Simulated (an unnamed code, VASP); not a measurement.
# SrO in two plane-wave programs

Wanted: the spread between two codes on one cell, functional and k mesh. The cell is generated by rule, not measured, and may not be a known phase. The structure shown is the end of the unnamed-code relaxation below.

Method: plane waves, with VASP 6.6.1 beside it; PBE, in the unnamed code.

### Step 1. Set-up

It takes space group I4/mmm (No. 139, tetragonal). The conventional cell has a = 3.677 Å, b = 3.677 Å, c = 5.192 Å, α = 90.00°, β = 90.00°, γ = 90.00°. Nearest to O lie 6 Sr at 2.60 Å. Nearest to Sr lie 6 O at 2.60 Å. Farther neighbours and most contacts between anions are not listed.

### Step 2. The unnamed code: relaxation, PBE

The unnamed code runs on its default PAW (the set named soft_2) files.

This run makes the geometry at which the two programs are then compared.

input.yaml

```yaml
crystal:
  lattice:
    - [3.677, 0.0, 0.0]
    - [0.0, 3.677, 0.0]
    - [0.0, 0.0, 5.1999557118]
  atoms:
    - { symbol: O, position: [0.0, 0.0, 0.0] }
    - { symbol: Sr, position: [0.5, 0.5, 0.0] }
    - { symbol: O, position: [0.5, 0.5, 0.5] }
    - { symbol: Sr, position: [0.0, 0.0, 0.5] }
kpoints:
  mp_grid: { grid: [6, 6, 6] }
scf:
  occupations: { method: fixed }
  max_iter: 120
hamiltonian:
  xc: pbe
output: {}
relax:
  f_tol: 0.01
  max_steps: 40
  cell: { fix: [a, b, angles] }
```

Run with:

```console
> dft run input.yaml --threads 4 --pin off --max-ram 10240MiB --backend cpu --events-out ev --progress --plain --runs-dir out
```

Numbers of over 12 decimals in the logs are rounded to 6 here.

What it wrote:

```text
Engine: dft, aarch64-unknown-linux-gnu
Pseudopotentials: kind: paw
Pseudopotential: O, paw, valence charge 6, recommended cutoff 420 eV (normal), O.paw
Pseudopotential: Sr, paw, valence charge 10, recommended cutoff 420 eV (normal), Sr.paw
Functional definition: PBE
  parameter kappa = 0.804
  parameter beta = 0.066725
  exchange = pbe_x(kappa = kappa, mu = beta*pi^2/3)
  correlation = pbe_c(beta = beta)
Crystal: 4 atoms, lattice volume = 70.305 Å³
Basis set: ecut = 420 eV, 1393 PW (Γ), exchange–correlation on 50×50×72 points (8 copies of the dense FFT grid, shifted against one another)
Bands: 20, of which v1, the nominal top of the filled ones, is band 16 counted from 1 (15 counted from 0)
Symmetry: 32 space group operations
Space group: I4/mmm (ITA 139), of the structure as read, at distance tolerance 4.1e-5 Å
k-points: 40 of 216
Non-local potential: O, projectors of the file, l = 0: 2, l = 1: 2, l = 2: 1
Non-local potential: Sr, projectors of the file, l = 0: 3, l = 1: 2, l = 2: 2
PAW form: soft (Blöchl's): semilocal exchange-correlation on the pseudo side does not see the compensation charge
PAW one-centre angular grid: O, 110 points (default); XC on 64 Gauss nodes
PAW one-centre angular grid: Sr, 110 points (default); XC on 64 Gauss nodes
Initial density: superposition of atomic densities (neutral atoms: chi_scale 0, normalization atom), corrected by the library's trained network
Initial wavefunctions: pseudopotential atomic-orbital guess
Functional: x = pbe(κ = 0.804, μ = 0.219515), c = pbe(β = 0.066725)
SCF iter   1: F=—  HF=-8229.256842 eV  |F-HF|=—  |Δ(HF+E_count)|=         —  Δρ=4.26e-4  dr2=2.38e-5  ethr=1.77e-3  ⟨swp⟩=5.2  Hψ=3888  notcnv=0  defer=53
preconditioner: auto → none  [insulator: Δε(μ)=3.317 eV  Ē_g=14.696 eV  n_scr=14 (ndim 8)  ℏωp=23.4 eV  f_vac=0.000  ε∞_Penn≈3.5]
SCF iter   2: F=—  HF=-8229.257236 eV  |F-HF|=—  |Δ(HF+E_count)|=   3.94e-4  Δρ=6.28e-4  dr2=2.91e-4  ethr=7.44e-8  ⟨swp⟩=4.3  Hψ=2937  notcnv=0  defer=78
SCF iter   3: F=—  HF=-8229.257219 eV  |F-HF|=—  |Δ(HF+E_count)|=   1.64e-5  Δρ=2.57e-4  dr2=3.39e-5  ethr=7.44e-8  ⟨swp⟩=2.1  Hψ=1375  notcnv=0  defer=78
SCF iter   4: F=—  HF=-8229.257300 eV  |F-HF|=—  |Δ(HF+E_count)|=   8.07e-5  Δρ=3.83e-5  dr2=3.02e-7  ethr=7.44e-8  ⟨swp⟩=2.6  Hψ=1339  notcnv=0  defer=80
SCF iter   5: F=—  HF=-8229.257304 eV  |F-HF|=—  |Δ(HF+E_count)|=   4.00e-6  Δρ=2.46e-5  dr2=4.33e-7  ethr=9.44e-10  ⟨swp⟩=2.0  Hψ=1440  notcnv=0  defer=80
SCF iter   6: F=—  HF=-8229.257304 eV  |F-HF|=—  |Δ(HF+E_count)|=   3.55e-8  Δρ=1.53e-5  dr2=1.75e-7  ethr=9.44e-10  ⟨swp⟩=1.0  Hψ=800  notcnv=0  defer=80
SCF iter   7: F=-8229.257304 eV  HF=-8229.257304 eV  |F-HF|=2.13e-8  |Δ(HF+E_count)|=   3.31e-8  Δρ=5.97e-6  dr2=2.55e-8  ethr=3.13e-10  ⟨swp⟩=4.7  Hψ=2609  notcnv=0
SCF 1 converged in 7 iterations: F = -8229.257304 eV  dr2 = 2.55e-8
  greatest PAW one-centre occupation: 0.987 electrons in one spin orbital (limit 2), on the Sr atom at site 3 (counted from 0), in its partial waves of l = 0
relax step   1: F+E_penalty+E_count = -8229.25730399 eV  Δ(F+E_penalty+E_count) = +0.000e0 eV  max|allowed force component| = 6.607e-30 eV/Å  Δτ_max = 0.0000 Å  P = -0.243 GPa  Ω = 70.305 Å³  fix = [a, b, alpha, beta, gamma]  reactions: a -0.243, b -0.243 GPa  (7 SCF iters, dr2 threshold 1.00e-7 eV, accepted)
[...]
relax step   2: F+E_penalty+E_count = -8229.25768593 eV  Δ(F+E_penalty+E_count) = -3.819e-4 eV  max|allowed force component| = 2.840e-29 eV/Å  Δτ_max = 0.0000 Å  P = -0.061 GPa  Ω = 70.161 Å³  energy of the carried Pulay correction = +3.173e-4 eV  fix = [a, b, alpha, beta, gamma]  reactions: a -0.142, b -0.142 GPa  (4 SCF iters, dr2 threshold 1.47e-7 eV, accepted)
[...]
relax step   3: F+E_penalty+E_count = -8229.25760587 eV  Δ(F+E_penalty+E_count) = +8.006e-5 eV  max|allowed force component| = 7.950e-30 eV/Å  Δτ_max = 0.0000 Å  P = -0.115 GPa  Ω = 70.203 Å³  energy of the carried Pulay correction = +2.242e-4 eV  fix = [a, b, alpha, beta, gamma]  reactions: a -0.172, b -0.172 GPa  (4 SCF iters, dr2 threshold 2.52e-8 eV, accepted)
[...]
relax step   4: F+E_penalty+E_count = -8229.25739468 eV  Δ(F+E_penalty+E_count) = +2.112e-4 eV  max|allowed force component| = 7.106e-30 eV/Å  Δτ_max = 0.0000 Å  P = -0.121 GPa  Ω = 70.203 Å³  fix = [a, b, alpha, beta, gamma]  reactions: a -0.176, b -0.176 GPa  stress off target by 1.06e-2 GPa on what of the cell is left free  SCF on the basis re-selected at this cell (its energy is not comparable with the rows above)  (5 SCF iters)
basis re-selected at this cell: Δ(F+E_penalty+E_count) = +2.112e-4 eV, ΔP = -0.005 GPa vs the last step (what re-selecting the basis moved, of the pressure what is left beyond the Pulay correction that the steps carried, after the strain that the cell walked since its last selection, with what the two solves' SCF thresholds leave and, on support functions, any second-order correction that the steps lacked; it is no m [...]
SCF converged after 5 iterations
Free energy (F): -8229.257395 eV
Harris-Foulkes:  -8229.257395 eV  (|F-HF|=3.64e-12)
Internal energy: -8229.257395 eV  (E = F + TS)
E sigma→0 (E₀):  -8229.257395 eV
Fermi energy:    7.592862 eV
--- Per-component energies (eV) ---
  E_band       = -128.436807
  E_kinetic    = 844.166724
  E_local      = -1758.465788  (includes V_loc(G=0)·N_el)
  E_nonlocal   = 500.095876
  E_hartree    = 477.493420
  E_xc         = -498.212378
  E_vxc        = -517.602471  (∫ρ·V_xc dr)
  E_paw        = -5704.535556  (= ΣΔE_a)
  E_vpaw       = -151.622770  (= ΣTr[D̂ρ^β])
  E_aug_tail   = 0.004738  (compensation charges beyond the density's cutoff)
  E_ewald      = -2089.804431
  E_smearing   = -0.000000  (= −TS)
  E_closure    = -0.000000  (closes the sum)
  Σ components = -8229.257395   (vs F -8229.257395, Δ=0.00e0)
--- Forces (eV/Å), atoms counted from 1 ---
  atom   1  O      0.00000000     0.00000000     0.00000000
  atom   2  Sr     0.00000000     0.00000000     0.00000000
  atom   3  O      0.00000000     0.00000000     0.00000000
  atom   4  Sr     0.00000000     0.00000000     0.00000000
  max |Σ_I F_I| component: 2.91e-29 eV/Å
--- Stress (GPa, compression-positive) ---
       -0.175542       0.000000       0.000000
       -0.000000      -0.175542       0.000000
        0.000000       0.000000      -0.010600
  P = ⅓ Tr σ = -0.1206 GPa (-1.206 kbar)
--- Relaxed structure (3 steps of the walk, 3 accepted, 1 SCFs on fresh bases) ---
  F+E_penalty+E_count = -8229.25739468 eV   max|allowed force component| = 7.106e-30 eV/Å   (the final SCF, on the basis selected at the relaxed cell)
  cell:  # Å, volume = 70.2030 Å³
    - [3.677, 0.0, 0.0]
    - [0.0, 3.677, 0.0]
    - [0.0, 0.0, 5.192405]
  atoms:
    - { symbol: O, position: [0, 0.0, 0] }
    - { symbol: Sr, position: [0.5, 0.5, 0] }
    - { symbol: O, position: [0.5, 0.5, 0.5] }
    - { symbol: Sr, position: [0, 0.0, 0.5] }
```

The job ended after 2.8 s (4 threads of Arm Neoverse V1, shared host; peak memory 0.36 GiB).

In the SCF lines HF is the Harris–Foulkes energy and dr2 the Hartree energy of the density residual, in eV; the loop may stop once dr2 is under the threshold and the program's other checks hold. Hψ counts applications of the Hamiltonian.

### Step 3. VASP: single point, PBE

The same cell, functional and mesh now go to VASP, with its own data sets.

Lines of VASP's logs that name or quote its potential files are left out.

INCAR

```
SYSTEM = SrO
PREC = Accurate
ENCUT = 600
EDIFF = 1E-06
NELM = 120
ISMEAR = 0
SIGMA = 0.01
LREAL = .FALSE.
ALGO = Normal
GGA = PE
NBANDS = 22
LORBIT = 11
LWAVE = .FALSE.
LCHARG = .FALSE.
ISIF = 2
LASPH = .TRUE.
GGA_COMPAT = .FALSE.
EFERMI = MIDGAP
```

POSCAR

```
SrO
1.0
    3.6770000000      0.0000000000      0.0000000000
    0.0000000000      3.6770000000      0.0000000000
    0.0000000000      0.0000000000      5.1924046678
O Sr
2 2
Direct
    0.0000000000      0.0000000000      0.0000000000
    0.5000000000      0.5000000000      0.5000000000
    0.5000000000      0.5000000000      0.0000000000
    0.0000000000      0.0000000000      0.5000000000
```

KPOINTS

```
Automatic mesh
0
Gamma
6 6 6
0 0 0
```

Potentials, in the order of the species: O and Sr_sv (PBE family, release 64).

Run with:

```console
> mpirun -np 1 vasp_std
```

What it wrote:

```text
[banner, memory and clock lines left out]
running    1 mpi-ranks, on    1 nodes
 distrk:  each k-point on    1 cores,    1 groups
 distr:  one band on    1 cores,    1 groups

 POSCAR found type information on POSCAR O Sr
 POSCAR found :  2 types and       4 ions
 LDA part: xc-table for (Slater+PW92), standard interpolation
 POSCAR, INCAR and KPOINTS ok, starting setup
 FFT: planning ... GRIDC
 FFT: planning ... GRID_SOFT
 FFT: planning ... GRID
 WAVECAR not read
 entering main loop
       N       E                     dE             d eps       ncg     rms          rms(c)
DAV:   1     0.193723992151E+03    0.19372E+03   -0.17766E+04  1760   0.154E+03
DAV:   2    -0.176511541847E+02   -0.21138E+03   -0.20081E+03  2524   0.315E+02
DAV:   3    -0.282136953496E+02   -0.10563E+02   -0.10486E+02  2588   0.646E+01
DAV:   4    -0.285061289960E+02   -0.29243E+00   -0.29215E+00  2570   0.856E+00
DAV:   5    -0.285085356318E+02   -0.24066E-02   -0.24066E-02  2322   0.874E-01    0.219E+01
DAV:   6    -0.242822399740E+02    0.42263E+01   -0.24172E+01  2044   0.263E+01    0.279E+01
DAV:   7    -0.241560732445E+02    0.12617E+00   -0.18155E+00  2240   0.781E+00    0.176E+01
DAV:   8    -0.241202887631E+02    0.35784E-01   -0.55642E-01  1888   0.532E+00    0.226E+00
DAV:   9    -0.241104722098E+02    0.98166E-02   -0.74823E-02  2560   0.179E+00    0.417E-01
DAV:  10    -0.241124282798E+02   -0.19561E-02   -0.67174E-03  2304   0.485E-01    0.131E-01
DAV:  11    -0.241128159359E+02   -0.38766E-03   -0.10766E-03  2168   0.187E-01    0.540E-02
DAV:  12    -0.241128625127E+02   -0.46577E-04   -0.90056E-05  2308   0.582E-02    0.324E-02
DAV:  13    -0.241128616800E+02    0.83277E-06   -0.11891E-05  2206   0.259E-02    0.702E-03
DAV:  14    -0.241128614439E+02    0.23610E-06   -0.37865E-06  2272   0.125E-02
   1 F= -.24112861E+02 E0= -.24112861E+02  d E =0.000000E+00
```

OUTCAR, selected parts (step 3):

```text
ion  position               nearest neighbor table
   1  0.000  0.000  0.000-   4 2.60   4 2.60   3 2.60   3 2.60   3 2.60   3 2.60
   2  0.500  0.500  0.500-   3 2.60   3 2.60   4 2.60   4 2.60   4 2.60   4 2.60
   3  0.500  0.500  0.000-   2 2.60   2 2.60   1 2.60   1 2.60   1 2.60   1 2.60   4 3.67   4 3.67
                             4 3.67   4 3.67   4 3.67   4 3.67   4 3.67   4 3.67
   4  0.000  0.000  0.500-   1 2.60   1 2.60   2 2.60   2 2.60   2 2.60   2 2.60   3 3.67   3 3.67
                             3 3.67   3 3.67   3 3.67   3 3.67   3 3.67   3 3.67

  LATTYP: Found a simple tetragonal cell.
 ALAT       =     3.6770000000
 C/A-ratio  =     1.4121307228

 Subroutine GETGRP returns: Found 16 space group operations
 (whereof 16 operations were pure point group operations)

The static configuration has the point symmetry D_4h.

 Found     40 irreducible k-points:

   k-points           NKPTS =     40   k-points in BZ     NKDIM =     40   number of bands    NBANDS=     22

   dimension x,y,z NGX =    30 NGY =   30 NGZ =   42
   dimension x,y,z NGXF=    60 NGYF=   60 NGZF=   84

   ENCUT  =  600.0 eV  44.10 Ry    6.64 a.u.   7.34  7.34 10.37*2*pi/ulx,y,z

   NELECT =      32.0000    total number of electrons

 k-points in reciprocal lattice and weights: Automatic mesh
   0.00000000  0.00000000  0.00000000       0.005
   0.16666667  0.00000000  0.00000000       0.019
   0.33333333  0.00000000  0.00000000       0.019
   0.50000000  0.00000000  0.00000000       0.009
   0.16666667  0.16666667  0.00000000       0.019
   0.33333333  0.16666667  0.00000000       0.037
   0.50000000  0.16666667  0.00000000       0.019
   0.33333333  0.33333333  0.00000000       0.019
   0.50000000  0.33333333  0.00000000       0.019
[...]
0.50000000  0.33333333  0.50000000       0.019
   0.50000000  0.50000000  0.50000000       0.005

 average (electrostatic) potential at core
       1 -70.9003       2 -70.9003       3 -36.7843       4 -36.7843

 E-fermi :   3.1538

 k-point     1 :       0.0000    0.0000    0.0000
  band No.  band energies     occupation
    ...
     12       1.4027      2.00000
     13       1.4027      2.00000
     14       1.5112      2.00000
     15       1.5112      2.00000
     16       1.5159      2.00000
     17       4.7918      0.00000
     18       5.2709      0.00000
     19       7.6487      0.00000
     20       7.6487      0.00000
     21       7.6594      0.00000
    ...

 k-point     2 :       0.1667    0.0000    0.0000
  band No.  band energies     occupation
    ...
     12       0.9594      2.00000
     13       1.0176      2.00000
     14       1.1717      2.00000
     15       1.2342      2.00000
     16       1.4408      2.00000
     17       5.4947      0.00000
     18       6.0389      0.00000
     19       7.3835      0.00000
     20       7.8868      0.00000
     21       8.2165      0.00000
    ...

 k-point     3 :       0.3333    0.0000    0.0000
  band No.  band energies     occupation
    ...
     12       0.2239      2.00000
     13       0.7425      2.00000
     14       0.7508      2.00000
     15       1.0056      2.00000
     16       1.2534      2.00000
     17       7.1086      0.00000
     18       7.1974      0.00000
     19       7.4416      0.00000
     20       8.5714      0.00000
     21       8.5778      0.00000
    ...

  Total        0.1053501      0.1053501      0.1820427      0.0000000     -0.0000000      0.0000000
  in kB        2.4043059      2.4043059      4.1545878      0.0000000     -0.0000000      0.0000000
  external PRESSURE =       2.9877332 kB  Pullay stress =       0.0000000 kB

  energy-cutoff  :      600.00
  volume of cell :       70.20
      direct lattice vectors                 reciprocal lattice vectors
     3.677000000  0.000000000  0.000000000     0.271960838  0.000000000  0.000000000
     0.000000000  3.677000000  0.000000000     0.000000000  0.271960838  0.000000000
     0.000000000  0.000000000  5.192404668     0.000000000  0.000000000  0.192588996

 POSITION                                       TOTAL-FORCE (eV/Angst)
 -----------------------------------------------------------------------------------
      0.00000      0.00000      0.00000         0.000000     -0.000000      0.000000
      1.83850      1.83850      2.59620        -0.000000     -0.000000     -0.000000
      1.83850      1.83850      0.00000         0.000000      0.000000      0.000000
      0.00000      0.00000      2.59620         0.000000      0.000000      0.000000
 -----------------------------------------------------------------------------------
    total drift:                                0.000000      0.000000      0.000000

  FREE ENERGIE OF THE ION-ELECTRON SYSTEM (eV)
  ---------------------------------------------------
  free  energy   TOTEN  =       -24.1128614439 eV

  energy  without entropy=      -24.1128614439  energy(sigma->0) =      -24.11286144

 total charge
# of ion       s       p       d       tot
------------------------------------------
    1        1.548   3.412   0.000   4.960
    2        1.548   3.412   0.000   4.960
    3        2.015   5.808   0.244   8.067
    4        2.015   5.808   0.244   8.067
--------------------------------------------------
tot          7.126  18.440   0.488  26.054

[... 3 further parts left out ...]
```

The run ends at a pressure of 0.30 GPa.

### Step 4. Side by side

Known differences besides the potentials themselves: fixed occupations in the unnamed code, narrow Gaussian smearing in VASP; the cutoff is 420 eV in the unnamed code and 600 eV in VASP; the unnamed code's pressure holds a Pulay correction, VASP's none. Total energies have different zeros and are not compared.

The two programs side by side:

```csv
quantity,unnamed code,VASP,difference
pressure (GPa),-0.12,0.30,-0.42
gap on the k mesh (eV),3.320,3.276,+0.044
```

A gap on the mesh is an upper bound, since the band edges may lie between its points.

### Step 5. What came out

```
difference in gap on the k mesh (single point, PBE) : 0.044 eV
```

The difference in gap on the k mesh is 0.044 eV (single point, PBE), within the 0.08 eV picked in this series as the mark of a large difference. How closely two codes agree says nothing of how well the functional describes the real material.

[Lines on the potential files, build, host, timing and source positions are cut from VASP's logs without a mark.]

[Logs are printed without paths, hosts, clocks, repeated set-up lines and the standing remarks that a program may print on its own settings, such as how far it seeks lower states.]

[Hosts, paths, dates, database ids (printed as entryN), source tags and the programs' standing remarks are cut or masked in the printed files.]

[VASP runs that did not converge can be left out without a line of their own.]
